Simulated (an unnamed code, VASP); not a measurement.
BaCoP3 in VASP and in the unnamed code

```
Ba Co P
1.0
     4.36341    0.00000    0.00000
     0.00000    4.36341    0.00000
     0.00000    0.00000    4.36341
Ba Co P
1 1 3
Direct
  0.50000 0.50000 0.50000
  0.00000 0.00000 0.00000
  0.00000 0.00000 0.50000
  0.50000 0.00000 0.00000
  0.00000 0.50000 0.00000
```

The cell was built by a generator and needn't be a form met in nature.

Alike in both runs: task single point; functional LDA; k mesh 8 × 8 × 8; occupations gaussian, width 0.1351 eV; no spin polarisation.

```csv
,VASP,unnamed code
version,VASP 6.6.1,unnamed code
potentials or method,"VASP PAW LDA potentials, release 64 (Ba_sv, Co, P)",PAW plane waves
plane-wave cutoff (eV),520,420
valence electrons in the cell,34,42
```

VASP gave:

```
pressure (GPa) : 13.0
```

Q: What did the unnamed code give for the same quantities?

A: Pressure (GPa): 11.1.

The two sets of potentials don't hold the same shells in valence.

The runs have no spin-orbit coupling, so splittings on Ba are missing. Spin polarisation is off, so any magnetic state and its effect on volume and gap are missing.
